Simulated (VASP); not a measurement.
Computed with RPBE GGA, VASP's PBE PAW potentials (set 64) (plane waves; VASP 6.6.1). For the first row: Settings: 520 eV cut-off, 6×6×3 Γ-centred mesh, Gaussian smearing of 0.050 eV, potentials Mg Te.

```csv
system,energy (eV/atom)
MgTe (wurtzite),-2.9786
Mg atom,-0.0029
Te atom,-0.8014
```

Atoms are spin-polarised in a large box without symmetry, with the spin fixed by Hund's rule, and may not be in the lowest state of each functional; no zero-point energy is added.  Spin-orbit coupling is left out, which shifts such energies by up to tenths of an eV for the heavy elements here.

Q: What is the cohesive energy per atom of MgTe?

A: The references average (2×(-0.0029) + 2×(-0.8014))/4 = -0.4022 eV, so the cohesive energy is -0.4022 − (-2.9786) = 2.576 eV/atom.
